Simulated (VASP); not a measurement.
OSZICAR of a VASP run on SnTe (space group Fm-3m):

**OSZICAR**
```
...
RMM:   2    -0.328934483569E+01   -0.69510E+00   -0.80184E-02   514   0.147E+00
RMM:   3    -0.329647520585E+01   -0.71304E-02   -0.45481E-03   519   0.331E-01
RMM:   4    -0.329654738935E+01   -0.72184E-04   -0.29866E-04   518   0.701E-02
RMM:   5    -0.329655122175E+01   -0.38324E-05   -0.67963E-05   531   0.228E-02
RMM:   6    -0.329655281246E+01   -0.15907E-05   -0.14181E-05   516   0.702E-03
RMM:   7    -0.329655300033E+01   -0.18787E-06   -0.27851E-06   493   0.278E-03
RMM:   8    -0.329655314831E+01   -0.14798E-06   -0.26895E-06   405   0.107E-03
RMM:   9    -0.329655306317E+01    0.85145E-07   -0.93985E-07   262   0.204E-04
RMM:  10    -0.329655307443E+01   -0.11260E-07    0.10900E-06   209   0.984E-05
RMM:  11    -0.329655306194E+01    0.12487E-07   -0.16957E-07   185   0.644E-05
RMM:  12    -0.329655307675E+01   -0.14814E-07    0.12359E-06   164   0.537E-05
RMM:  13    -0.329655306545E+01    0.11303E-07   -0.11497E-07   137   0.496E-05
RMM:  14    -0.329655307873E+01   -0.13279E-07    0.12153E-06   121   0.483E-05
RMM:  15    -0.329655307573E+01    0.30005E-08   -0.17931E-07   106   0.480E-05
RMM:  16    -0.329655307059E+01    0.51356E-08    0.11788E-06   102   0.479E-05
 Linear response to external field, progress :
  Direction:   1
       N       E                     dE             d eps       ncg     rms          rms(c)
RMM:   1    -0.941518228987E+01   -0.94152E+01   -0.70237E+01   670   0.940E+00
RMM:   2    -0.138985319485E+02   -0.44833E+01   -0.89907E-02   925   0.236E+00    0.441E+00
RMM:   3    -0.137845728947E+02    0.11396E+00   -0.21612E-01   770   0.364E+00    0.248E+00
RMM:   4    -0.141322455872E+02   -0.34767E+00   -0.28382E-01   872   0.405E+00    0.837E-01
RMM:   5    -0.142556837349E+02   -0.12344E+00   -0.22468E-02   886   0.121E+00    0.161E-01
RMM:   6    -0.142729994801E+02   -0.17316E-01   -0.15894E-03   908   0.283E-01    0.929E-02
RMM:   7    -0.142846190862E+02   -0.11620E-01   -0.20803E-04   902   0.107E-01    0.200E-02
RMM:   8    -0.142864674136E+02   -0.18483E-02   -0.77134E-05   884   0.334E-02    0.100E-02
RMM:   9    -0.142866701811E+02   -0.20277E-03   -0.25128E-04   857   0.139E-02    0.248E-03
RMM:  10    -0.142867239750E+02   -0.53794E-04    0.76173E-06   985   0.464E-03    0.160E-03
RMM:  11    -0.142866807047E+02    0.43270E-04   -0.40939E-05   952   0.137E-03    0.122E-03
RMM:  12    -0.142866839719E+02   -0.32672E-05    0.10311E-05   896   0.557E-04    0.611E-04
RMM:  13    -0.142866851125E+02   -0.11406E-05   -0.17410E-05   836   0.158E-04    0.329E-04
RMM:  14    -0.142866821710E+02    0.29414E-05   -0.33303E-06   391   0.679E-05    0.109E-04
RMM:  15    -0.142866817894E+02    0.38160E-06   -0.69191E-08   187   0.541E-05    0.613E-05
RMM:  16    -0.142866815847E+02    0.20477E-06   -0.76860E-09   122   0.516E-05    0.139E-05
RMM:  17    -0.142866814159E+02    0.16879E-06    0.00000E+00   102   0.506E-05    0.439E-06
 Linear response to external field, progress :
  Direction:   2
       N       E                     dE             d eps       ncg     rms          rms(c)
RMM:   1    -0.941592303529E+01   -0.94159E+01   -0.70244E+01   678   0.942E+00
RMM:   2    -0.138988381298E+02   -0.44829E+01   -0.90838E-02   920   0.237E+00    0.441E+00
RMM:   3    -0.137847015695E+02    0.11414E+00   -0.21647E-01   771   0.365E+00    0.248E+00
RMM:   4    -0.141326544912E+02   -0.34795E+00   -0.28600E-01   873   0.405E+00    0.836E-01
RMM:   5    -0.142548113123E+02   -0.12216E+00   -0.22240E-02   882   0.123E+00    0.162E-01
RMM:   6    -0.142732177202E+02   -0.18406E-01   -0.15731E-03   913   0.303E-01    0.917E-02
RMM:   7    -0.142847501221E+02   -0.11532E-01   -0.20239E-04   906   0.105E-01    0.197E-02
RMM:   8    -0.142864925718E+02   -0.17424E-02   -0.50392E-05   897   0.317E-02    0.943E-03
RMM:   9    -0.142867257474E+02   -0.23318E-03   -0.21074E-04   869   0.130E-02    0.245E-03
RMM:  10    -0.142867821166E+02   -0.56369E-04   -0.17706E-04   992   0.441E-03    0.151E-03
RMM:  11    -0.142867462775E+02    0.35839E-04   -0.65801E-06   966   0.118E-03    0.668E-04
RMM:  12    -0.142867452292E+02    0.10483E-05    0.45908E-06   903   0.439E-04    0.550E-04
RMM:  13    -0.142867452119E+02    0.17273E-07   -0.14979E-06   777   0.122E-04    0.274E-04
RMM:  14    -0.142867419464E+02    0.32655E-05   -0.92677E-07   366   0.606E-05    0.104E-04
RMM:  15    -0.142867419186E+02    0.27759E-07   -0.16940E-08   173   0.514E-05    0.610E-05
RMM:  16    -0.142867415591E+02    0.35949E-06    0.15728E-10   107   0.510E-05    0.134E-05
RMM:  17    -0.142867414505E+02    0.10861E-06    0.00000E+00   104   0.509E-05    0.755E-06
 Linear response to external field, progress :
  Direction:   3
       N       E                     dE             d eps       ncg     rms          rms(c)
RMM:   1    -0.941593761412E+01   -0.94159E+01   -0.70245E+01   678   0.942E+00
RMM:   2    -0.138988368190E+02   -0.44829E+01   -0.90259E-02   924   0.237E+00    0.441E+00
RMM:   3    -0.137846987110E+02    0.11414E+00   -0.21646E-01   770   0.365E+00    0.248E+00
RMM:   4    -0.141326158518E+02   -0.34792E+00   -0.28563E-01   872   0.405E+00    0.836E-01
RMM:   5    -0.142548423402E+02   -0.12223E+00   -0.22243E-02   877   0.123E+00    0.162E-01
RMM:   6    -0.142731676519E+02   -0.18325E-01   -0.15761E-03   916   0.303E-01    0.917E-02
RMM:   7    -0.142847621413E+02   -0.11594E-01   -0.19299E-04   905   0.105E-01    0.198E-02
RMM:   8    -0.142864854925E+02   -0.17234E-02    0.30226E-05   895   0.316E-02    0.939E-03
RMM:   9    -0.142867283316E+02   -0.24284E-03    0.26370E-04   868   0.130E-02    0.247E-03
RMM:  10    -0.142867819261E+02   -0.53595E-04    0.26006E-05   990   0.441E-03    0.151E-03
RMM:  11    -0.142867465441E+02    0.35382E-04    0.37269E-05   967   0.118E-03    0.652E-04
RMM:  12    -0.142867454505E+02    0.10936E-05    0.66950E-06   912   0.431E-04    0.543E-04
RMM:  13    -0.142867453880E+02    0.62538E-07    0.47113E-06   751   0.121E-04    0.246E-04
RMM:  14    -0.142867418551E+02    0.35328E-05   -0.76541E-07   358   0.597E-05    0.100E-04
RMM:  15    -0.142867418839E+02   -0.28737E-07   -0.86046E-08   169   0.507E-05    0.528E-05
RMM:  16    -0.142867414989E+02    0.38502E-06    0.68231E-09   114   0.507E-05    0.118E-05
RMM:  17    -0.142867414180E+02    0.80862E-07    0.00000E+00   100   0.502E-05    0.656E-06
 Linear response DOF=           2
 Linear response progress:
  Degree of freedom:   1/  2
       N       E                     dE             d eps       ncg     rms          rms(c)
RMM:   1    -0.212345371470E+00   -0.21235E+00    0.32587E-01   623   0.120E+01
RMM:   2    -0.217825811174E+00   -0.54804E-02   -0.11937E-02   873   0.935E-01    0.850E-02
RMM:   3    -0.217605067111E+00    0.22074E-03   -0.61610E-04   914   0.233E-01    0.453E-02
RMM:   4    -0.217281299200E+00    0.32377E-03   -0.53353E-05   920   0.655E-02    0.800E-03
RMM:   5    -0.217246454924E+00    0.34844E-04   -0.60502E-06   938   0.201E-02    0.309E-03
RMM:   6    -0.217248424210E+00   -0.19693E-05   -0.14189E-06   936   0.693E-03    0.115E-03
RMM:   7    -0.217244087156E+00    0.43371E-05   -0.39502E-07   968   0.266E-03    0.660E-04
RMM:   8    -0.217239761345E+00    0.43258E-05   -0.14987E-07   924   0.122E-03    0.178E-04
RMM:   9    -0.217241017569E+00   -0.12562E-05   -0.13155E-07   918   0.543E-04    0.277E-04
RMM:  10    -0.217240715744E+00    0.30183E-06    0.55833E-07   975   0.239E-04    0.228E-04
RMM:  11    -0.217240483368E+00    0.23238E-06    0.21393E-07   972   0.116E-04    0.960E-05
RMM:  12    -0.217240110617E+00    0.37275E-06    0.12324E-07   922   0.753E-05    0.164E-05
RMM:  13    -0.217240067421E+00    0.43196E-07    0.35254E-08  1007   0.324E-05    0.201E-05
RMM:  14    -0.217240053982E+00    0.13439E-07    0.45519E-08   817   0.140E-05    0.454E-06
RMM:  15    -0.217240059375E+00   -0.53926E-08    0.15446E-08   634   0.732E-06    0.442E-07
 Linear response progress:
  Degree of freedom:   2/  2
       N       E                     dE             d eps       ncg     rms          rms(c)
RMM:   1    -0.463591647693E-01   -0.46359E-01    0.66738E-02  1008   0.102E+00
RMM:   2    -0.468848285313E-01   -0.52566E-03   -0.19954E-03   930   0.251E-01    0.633E-02
RMM:   3    -0.471149754839E-01   -0.23015E-03   -0.14039E-04   922   0.636E-02    0.513E-02
RMM:   4    -0.474582389915E-01   -0.34326E-03   -0.30278E-05   894   0.376E-02    0.574E-03
RMM:   5    -0.474701915252E-01   -0.11953E-04   -0.16834E-06   936   0.971E-03    0.377E-03
RMM:   6    -0.474636487808E-01    0.65427E-05   -0.19293E-07   918   0.274E-03    0.881E-04
RMM:   7    -0.474668911193E-01   -0.32423E-05    0.61822E-08   924   0.847E-04    0.231E-04
RMM:   8    -0.474666022424E-01    0.28888E-06    0.32595E-07   934   0.225E-04    0.337E-05
RMM:   9    -0.474662742637E-01    0.32798E-06    0.41118E-07   977   0.695E-05    0.383E-05
RMM:  10    -0.474663853585E-01   -0.11109E-06   -0.19805E-07   944   0.197E-05    0.540E-06
RMM:  11    -0.474663954896E-01   -0.10131E-07    0.34890E-08   924   0.594E-06    0.244E-06
RMM:  12    -0.474664038486E-01   -0.83589E-08    0.87813E-09   713   0.257E-06    0.983E-07
 Linear response finished
```

Question: Which solver shows in this part of the log, and does it tell the ALGO of the ground-state run?

Answer: It is RMM-DIIS, but these lines belong to the linear-response part (LEPSILON and IBRION = 8), so they don't tell the ground state's ALGO. The INCAR had ALGO = Normal, which is blocked Davidson for the ground state.

Question: Did the iterations converge, and is the last energy shown the crystal's total energy?

Answer: The iterations converged, with EDIFF = 1E-8 and NELM = 100 (PBE GGA, plane waves, VASP's PBE PAW potentials (set 64)). The last energies shown belong to the linear response and aren't the crystal's total energy. Converged iterations also don't show that the 5×5×5 k-mesh is dense enough.

The structure is a typed SnTe crystal (Fm-3m). The cell was not relaxed at this level. The run is one of a series of settings (EDIFF = 1E-8, IBRION = 8, LEPSILON = .TRUE., NSW = 1 against the base run), some of them coarse on purpose.
